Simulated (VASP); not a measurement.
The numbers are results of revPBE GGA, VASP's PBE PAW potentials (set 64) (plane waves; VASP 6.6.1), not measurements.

The input files of a VASP run:

### INCAR
```
SYSTEM  =  MnAs
PREC  =  Accurate; ENCUT  =  520; LREAL  =  F
LASPH  =  T; ICHARG  =  11
EDIFF  =  1E-7; NELM  =  100; ALGO  =  Normal
LMAXMIX  =  4
ISMEAR  =  0; SIGMA  =  0.05
GGA  =  RE
MAGMOM  =  2*3.2 2*-0.1
ISPIN  =  2
LWAVE  =  F; LCHARG  =  F; LORBIT  =  11
```

### POSCAR
```
MnAs
5.5536390
  0.3360887887  -0.5821227666   0.0000000000
  0.3360887887   0.5821227666   0.0000000000
  0.0000000000   0.0000000000   1.0000000430
Mn As
2 2
Direct
  1.0000000000   0.0000000000   0.5000000000
  1.0000000000   0.0000000000   1.0000000000
  0.3333330000   0.6666670000   0.2500000000
  0.6666670000   0.3333330000   0.7500000000
```

File KPOINTS:
```
k-points along high-symmetry lines
10
Line-mode
Reciprocal
  0.000000   0.000000   0.000000 ! GAMMA
  0.000000   0.500000   0.000000 ! M

  0.000000   0.500000   0.000000 ! M
 -0.333333   0.666667   0.000000 ! K

 -0.333333   0.666667   0.000000 ! K
  0.000000   0.000000   0.000000 ! GAMMA

  0.000000   0.000000   0.000000 ! GAMMA
  0.000000   0.000000   0.500000 ! A

  0.000000   0.000000   0.500000 ! A
  0.000000   0.500000   0.500000 ! L

  0.000000   0.500000   0.500000 ! L
 -0.333333   0.666667   0.500000 ! H

 -0.333333   0.666667   0.500000 ! H
  0.000000   0.000000   0.500000 ! A

  0.000000   0.500000   0.500000 ! L
  0.000000   0.500000   0.000000 ! M

 -0.333333   0.666667   0.500000 ! H
 -0.333333   0.666667   0.000000 ! K
```

POTCAR, in this order: Mn_pv As (PBE.64 set). Program: vasp_std. Read from the step before: CHGCAR.

Output

OUTCAR:
```
 ion  position               nearest neighbor table
   1  0.000  0.000  0.500-   3 2.56   4 2.56   4 2.56   3 2.56   4 2.56   3 2.56   2 2.78   2 2.78
  LATTYP: Found a hexagonal cell.
 ALAT       =     3.7330311700
 C/A-ratio  =     1.4877023486
 Subroutine PRICEL returns:
 Original cell was already a primitive cell.
 Subroutine GETGRP returns: Found 24 space group operations
The static configuration has the point symmetry D_3d.
 The point group associated with its full space group is D_6h.
The dynamic configuration has the point symmetry D_3d.
The overall configuration has the point symmetry D_3d.
 Subroutine INISYM returns: Found 24 space group operations
   k-points           NKPTS =     90   k-points in BZ     NKDIM =     90   number of bands    NBANDS=     25
   number of dos      NEDOS =    301   number of ions     NIONS =      4
   total plane-waves  NPLWV =  32928
   dimension x,y,z NGX =    28 NGY =   28 NGZ =   42
   dimension x,y,z NGXF=    56 NGYF=   56 NGZF=   84
   ions per type =               2   2
   PREC   = accura    normal or accurate (medium, high low for compatibility)
   ISTART =      0    job   : 0-new  1-cont  2-samecut
   ICHARG =     11    charge: 1-file 2-atom 10-const
   ISPIN  =      2    spin polarized calculation?
   LNONCOLLINEAR =      F non collinear calculations
   LSORBIT =      F    spin-orbit coupling
   INIWAV =      1    electr: 0-lowe 1-rand  2-diag
   ENCUT  =  520.0 eV  38.22 Ry    6.18 a.u.   6.94  6.94 10.33*2*pi/ulx,y,z
   NELM   =    100;   NELMIN=  2; NELMDL= -5     # of ELM steps
   EDIFF  = 0.1E-06   stopping-criterion for ELM
   LREAL  =      F    real-space projection
   NLSPLINE    = F    spline interpolate recip. space projectors
   LMAXMIX     =    4 max onsite mixed and CHGCAR
   VOSKOWN=      0    Vosko Wilk Nusair interpolation
   EDIFFG = 0.1E-05   stopping-criterion for IOM
   NSW    =      0    number of steps for IOM
   NBLOCK =      1;   KBLOCK =      1    inner block; outer block
   IBRION =     -1    ionic relax: 0-MD 1-quasi-New 2-CG
   NFREE  =      0    steps in history (QN), initial steepest desc. (CG)
   ISIF   =      2    stress and relaxation
   ISYM   =      2    0-nonsym 1-usesym 2-fastsym
...
```

**OSZICAR**
```
       N       E                     dE             d eps       ncg     rms          rms(c)
DAV:   1     0.328538644846E+03    0.32854E+03   -0.20392E+04  9624   0.155E+03
DAV:   2    -0.889077703735E+01   -0.33743E+03   -0.32623E+03  9203   0.424E+02
DAV:   3    -0.261707963061E+02   -0.17280E+02   -0.16613E+02 10901   0.103E+02
DAV:   4    -0.265416785769E+02   -0.37088E+00   -0.36902E+00  9561   0.139E+01
DAV:   5    -0.265468710342E+02   -0.51925E-02   -0.51916E-02 10189   0.190E+00
DAV:   6    -0.265470318742E+02   -0.16084E-03   -0.16084E-03  9688   0.325E-01
DAV:   7    -0.265470390879E+02   -0.72137E-05   -0.72140E-05 10369   0.663E-02
DAV:   8    -0.265470394579E+02   -0.37003E-06   -0.36995E-06  9328   0.145E-02
DAV:   9    -0.265470394781E+02   -0.20152E-07   -0.20426E-07  6921   0.333E-03
   1 F= -.26547039E+02 E0= -.26545493E+02  d E =-.309373E-02  mag=     6.2731
```

**OUTCAR**
```



 magnetization (x)

# of ion       s       p       d       tot
------------------------------------------
    1        0.037   0.024   3.055   3.117
    2        0.037   0.024   3.055   3.117
    3        0.011  -0.150   0.006  -0.133
    4        0.011  -0.150   0.006  -0.133
--------------------------------------------------
tot          0.096  -0.252   6.123   5.968
```
(Selected blocks of OUTCAR.)

File OUTCAR:
```
 val. band max:        7.1573018817   @ k =   0.0000   0.0000   0.3333

 cond. band min:       7.1638672259   @ k =  -0.1852   0.3704   0.5000



 spin component 1

 k-point     1 :       0.0000    0.0000    0.0000
  band No.  band energies     occupation
      1     -43.0083      1.00000
      2     -43.0083      1.00000
      3     -42.9961      1.00000
      4     -42.9961      1.00000
      5     -42.7824      1.00000
      6     -42.6581      1.00000
      7      -6.2072      1.00000
      8      -3.4652      1.00000
      9       0.5763      1.00000
     10       2.7079      1.00000
     11       2.7079      1.00000
     12       3.5087      1.00000
     13       3.9849      1.00000
     14       3.9849      1.00000
     15       4.2680      1.00000
     16       4.2680      1.00000
     17       5.2192      1.00000
     18       5.2192      1.00000
     19       6.7276      1.00000
     20       7.4895      0.00000
     21       7.4896      0.00000
     22       8.7748      0.00000
     23       9.8352      0.00000
     24       9.8352      0.00000
     25      10.6724      0.00000

 k-point     2 :       0.0000    0.0556    0.0000
  band No.  band energies     occupation
      1     -43.0085      1.00000
      2     -43.0084      1.00000
      3     -42.9962      1.00000
      4     -42.9961      1.00000
      5     -42.7824      1.00000
      6     -42.6580      1.00000
      7      -6.1698      1.00000
      8      -3.4611      1.00000
      9       0.6214      1.00000
     10       2.7048      1.00000
     11       2.7191      1.00000
     12       3.5005      1.00000
     13       3.9534      1.00000
     14       3.9685      1.00000
     15       4.2346      1.00000
     16       4.2817      1.00000
     17       5.2037      1.00000
     18       5.2180      1.00000
     19       6.7183      1.00000
     20       7.2269      0.02932
     21       7.4197      0.00000
     22       8.8203      0.00000
...
```

The density is held fixed in this step, so its total energy and stress have no physical meaning.

The compound is MnAs in the NiAs type structure. It was relaxed first.
